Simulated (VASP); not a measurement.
Output of a VASP run:

OUTCAR:
```
 ion  position               nearest neighbor table
   1  0.000  0.000  0.286-  11 1.89  11 1.89  12 2.03  12 2.03
   2  0.500  0.500  0.325-  12 1.93  12 1.93  11 2.03  11 2.03  14 2.11  14 2.11
   3  0.000  0.000  0.379-  13 2.00  13 2.00  14 2.03  14 2.03  11 2.08  11 2.08
   4  0.500  0.500  0.426-  14 2.02  14 2.02  13 2.03  13 2.03  16 2.05  16 2.05
   5  0.000  0.000  0.476-  15 2.02  15 2.02  16 2.03  16 2.03  13 2.04  13 2.04
   6  0.500  0.500  0.524-  16 2.02  16 2.02  15 2.03  15 2.03  18 2.04  18 2.04
   7  0.000  0.000  0.574-  17 2.02  17 2.02  18 2.03  18 2.03  15 2.05  15 2.05
   8  0.500  0.500  0.621-  18 2.00  18 2.00  17 2.03  17 2.03  20 2.08  20 2.08
   9  0.000  0.000  0.675-  19 1.93  19 1.93  20 2.03  20 2.03  17 2.11  17 2.11
  10  0.500  0.500  0.714-  20 1.89  20 1.89  19 2.03  19 2.03
  11  0.500  0.000  0.328-   1 1.89   1 1.89   2 2.03   2 2.03   3 2.08   3 2.08
  12  0.000  0.500  0.281-   2 1.93   2 1.93   1 2.03   1 2.03
  13  0.500  0.000  0.426-   3 2.00   3 2.00   4 2.03   4 2.03   5 2.04   5 2.04
  14  0.000  0.500  0.378-   4 2.02   4 2.02   3 2.03   3 2.03   2 2.11   2 2.11
  15  0.500  0.000  0.524-   5 2.02   5 2.02   6 2.03   6 2.03   7 2.05   7 2.05
  16  0.000  0.500  0.476-   6 2.02   6 2.02   5 2.03   5 2.03   4 2.05   4 2.05
  17  0.500  0.000  0.622-   7 2.02   7 2.02   8 2.03   8 2.03   9 2.11   9 2.11
  18  0.000  0.500  0.574-   8 2.00   8 2.00   7 2.03   7 2.03   6 2.04   6 2.04
  19  0.500  0.000  0.719-   9 1.93   9 1.93  10 2.03  10 2.03
  20  0.000  0.500  0.672-  10 1.89  10 1.89   9 2.03   9 2.03   8 2.08   8 2.08
  LATTYP: Found a simple orthorhombic cell.
 ALAT       =     2.8687572104
 B/A-ratio  =     1.4142137253
 C/A-ratio  =    10.2638235007
 Subroutine PRICEL returns:
 Original cell was already a primitive cell.
 Subroutine GETGRP returns: Found  8 space group operations
The static configuration has the point symmetry C_2v.
 The point group associated with its full space group is D_2h.
The dynamic configuration has the point symmetry C_2v.
 Subroutine INISYM returns: Found  8 space group operations
 Subroutine IBZKPT returns following result:
 Found     12 irreducible k-points:

 Following reciprocal coordinates:
            Coordinates               Weight
  0.000000  0.000000  0.000000      1.000000
  0.142857  0.000000  0.000000      2.000000
  0.285714  0.000000  0.000000      2.000000
  0.428571  0.000000  0.000000      2.000000
  0.000000  0.200000  0.000000      2.000000
  0.142857  0.200000  0.000000      4.000000
  0.285714  0.200000  0.000000      4.000000
  0.428571  0.200000  0.000000      4.000000
  0.000000  0.400000  0.000000      2.000000
  0.142857  0.400000  0.000000      4.000000
  0.285714  0.400000  0.000000      4.000000
  0.428571  0.400000  0.000000      4.000000
   k-points           NKPTS =     12   k-points in BZ     NKDIM =     12   number of bands    NBANDS=     61
   number of dos      NEDOS =    301   number of ions     NIONS =     20
   total plane-waves  NPLWV =  61440
   dimension x,y,z NGX =    16 NGY =   24 NGZ =  160
   dimension x,y,z NGXF=    32 NGYF=   48 NGZF=  320
   ions per type =              10  10
   PREC   = normal    normal or accurate (medium, high low for compatibility)
   ISTART =      1    job   : 0-new  1-cont  2-samecut
   ICHARG =      0    charge: 1-file 2-atom 10-const
   ISPIN  =      1    spin polarized calculation?
   LNONCOLLINEAR =      F non collinear calculations
   LSORBIT =      F    spin-orbit coupling
   INIWAV =      1    electr: 0-lowe 1-rand  2-diag
   ENCUT  =  450.0 eV  33.07 Ry    5.75 a.u.   4.96  7.02 50.93*2*pi/ulx,y,z
   NELM   =    100;   NELMIN=  4; NELMDL=  0     # of ELM steps
   EDIFF  = 0.1E-05   stopping-criterion for ELM
   LREAL  =      T    real-space projection
   NLSPLINE    = F    spline interpolate recip. space projectors
   LMAXMIX     =    2 max onsite mixed and CHGCAR
   VOSKOWN=      0    Vosko Wilk Nusair interpolation
   EDIFFG = 0.1E-04   stopping-criterion for IOM
   NSW    =      0    number of steps for IOM
   NBLOCK =      1;   KBLOCK =      1    inner block; outer block
   IBRION =     -1    ionic relax: 0-MD 1-quasi-New 2-CG
   NFREE  =      0    steps in history (QN), initial steepest desc. (CG)
   ISIF   =      2    stress and relaxation
   ISYM   =      2    0-nonsym 1-usesym 2-fastsym
   TEIN   =    0.0    initial temperature
   TEBEG  =    0.0;   TEEND  =   0.0 temperature during run
   SMASS  =  -3.00    Nose mass-parameter (am)
   PSTRESS=    0.0 pullay stress
...
```

OSZICAR:
```
       N       E                     dE             d eps       ncg     rms          rms(c)
DAV:   1    -0.954465207622E+02   -0.95447E+02   -0.34763E-05  1675   0.387E-02    0.469E-03
DAV:   2    -0.954465202074E+02    0.55475E-06   -0.59760E-06  1504   0.121E-02    0.311E-03
DAV:   3    -0.954465196581E+02    0.54929E-06   -0.16282E-06  1108   0.922E-03    0.127E-03
DAV:   4    -0.954465194875E+02    0.17061E-06   -0.38013E-07  1032   0.338E-03
   1 F= -.95446519E+02 E0= -.95446519E+02  d E =-.202589E-15
```

OUTCAR:
```
------------------------ aborting loop because EDIFF is reached ----------------------------------------
  FORCE on cell =-STRESS in cart. coord.  units (eV):
  Direction    XX          YY          ZZ          XY          YZ          ZX
  --------------------------------------------------------------------------------------
  Total       -0.7464000     -7.0189121     -3.7676840      0.0000000      0.0000000      0.0000000
  in kB       -3.4896076    -32.8151791    -17.6148704      0.0000000      0.0000000      0.0000000
  external PRESSURE =     -17.9732190 kB  Pullay stress =       0.0000000 kB
  volume of cell :      342.69
      direct lattice vectors                 reciprocal lattice vectors
     2.868757210  0.000000000  0.000000000     0.348583002  0.000000000  0.000000000
     0.000000000  4.057035821  0.000000000     0.000000000  0.246485376  0.000000000
     0.000000000  0.000000000 29.444417674     0.000000000  0.000000000  0.033962295
 POSITION                                       TOTAL-FORCE (eV/Angst)
 -----------------------------------------------------------------------------------
      0.00000      0.00000      8.41424         0.000000      0.000000     -0.009846
      1.43438      2.02852      9.57747         0.000000      0.000000     -0.001520
      0.00000      0.00000     11.16046         0.000000      0.000000     -0.021264
      1.43438      2.02852     12.54995         0.000000      0.000000     -0.017278
      0.00000      0.00000     14.00791         0.000000      0.000000      0.015968
      1.43438      2.02852     15.43651         0.000000      0.000000     -0.015968
      0.00000      0.00000     16.89447         0.000000      0.000000      0.017278
      1.43438      2.02852     18.28396         0.000000      0.000000      0.021264
      0.00000      0.00000     19.86695         0.000000      0.000000      0.001520
      1.43438      2.02852     21.03018         0.000000      0.000000      0.009846
      1.43438      0.00000      9.64755         0.000000      0.000000      0.015262
      0.00000      2.02852      8.28263         0.000000      0.000000     -0.007901
      1.43438      0.00000     12.55759         0.000000      0.000000      0.000558
      0.00000      2.02852     11.12959         0.000000      0.000000      0.011863
      1.43438      0.00000     15.43618         0.000000      0.000000      0.022334
      0.00000      2.02852     14.00824         0.000000      0.000000     -0.022334
      1.43438      0.00000     18.31483         0.000000      0.000000     -0.011863
      0.00000      2.02852     16.88682         0.000000      0.000000     -0.000558
      1.43438      0.00000     21.16179         0.000000      0.000000      0.007901
      0.00000      2.02852     19.79687         0.000000      0.000000     -0.015262
 -----------------------------------------------------------------------------------
    total drift:                                0.000000      0.000000      0.000000
  FREE ENERGIE OF THE ION-ELECTRON SYSTEM (eV)
  ---------------------------------------------------
  free  energy   TOTEN  =       -95.4465194875 eV

  energy  without entropy=      -95.4465194875  energy(sigma->0) =      -95.44651949

 total charge

# of ion       s       p       d       tot
------------------------------------------
    1        2.014   0.046   0.000   2.060
    2        2.017   0.049   0.000   2.066
    3        2.014   0.044   0.000   2.058
    4        2.014   0.045   0.000   2.059
    5        2.014   0.045   0.000   2.059
    6        2.014   0.045   0.000   2.059
    7        2.014   0.045   0.000   2.059
    8        2.014   0.044   0.000   2.058
    9        2.017   0.049   0.000   2.066
   10        2.014   0.046   0.000   2.060
   11        1.743   4.418   0.000   6.161
   12        1.742   4.386   0.000   6.128
   13        1.742   4.411   0.000   6.154
   14        1.742   4.404   0.000   6.147
   15        1.742   4.409   0.000   6.151
   16        1.742   4.409   0.000   6.151
   17        1.742   4.404   0.000   6.147
   18        1.742   4.411   0.000   6.154
   19        1.742   4.386   0.000   6.128
   20        1.743   4.418   0.000   6.161
--------------------------------------------------
tot         37.570  44.513   0.000  82.083
```
(Selected blocks of OUTCAR.)

### POSCAR
```
LiF(110) slab
1
    2.8687572104     0.0000000000     0.0000000000
    0.0000000000     4.0570358214     0.0000000000
    0.0000000000     0.0000000000    29.4444176738
Li F
10 10
Direct
  0.0000000000   0.0000000000   0.2857667472
  0.5000000000   0.5000000000   0.3252727638
  0.0000000000   0.0000000000   0.3790348441
  0.5000000000   0.5000000000   0.4262250207
  0.0000000000   0.0000000000   0.4757407114
  0.5000000000   0.5000000000   0.5242592886
  0.0000000000   0.0000000000   0.5737749793
  0.5000000000   0.5000000000   0.6209651559
  0.0000000000   0.0000000000   0.6747272362
  0.5000000000   0.5000000000   0.7142332528
  0.5000000000   0.0000000000   0.3276528693
  0.0000000000   0.5000000000   0.2812970832
  0.5000000000   0.0000000000   0.4264847136
  0.0000000000   0.5000000000   0.3779864080
  0.5000000000   0.0000000000   0.5242480259
  0.0000000000   0.5000000000   0.4757519741
  0.5000000000   0.0000000000   0.6220135920
  0.0000000000   0.5000000000   0.5735152864
  0.5000000000   0.0000000000   0.7187029168
  0.0000000000   0.5000000000   0.6723471307
```

Task: Write an INCAR and KPOINTS that could have produced this output.

Result: This is not unique; one that fits is the input of the run itself, PBE GGA, plane waves, VASP's PBE PAW potentials (set 64).

### INCAR
```
# general
SYSTEM  =  LiF(110) slab
PREC    =  Normal
ENCUT   =  450   # plane-wave cut-off (eV)
LREAL   =  Auto
LASPH   =  .True.   # aspherical one-centre terms

# electronic loop
EDIFF   =  1E-6
NELM    =  100   # most electronic steps
NELMIN  =  4
ALGO    =  Normal   # blocked Davidson

# smearing
ISMEAR  =  0
SIGMA   =  0.05

# functional
GGA     =  PE

# output
LWAVE   =  .False.
LCHARG  =  .False.
LORBIT  =  11
LVHAR   =  .True.

# other
LDIPOL  =  .True.
IDIPOL  =  3
DIPOL   =  0.5 0.5 0.5
```

KPOINTS:
```
kpoints
0
gamma
  7 5 1
```

POTCAR, in this order: Li_sv F (PBE.64 set). Program: vasp_std. Read from the step before: WAVECAR.

At this cut-off the stress carries a Pulay error, which pulls relaxed volumes low.

The cell is a thin slab with vacuum, built from LiF (rock salt): (110) face.
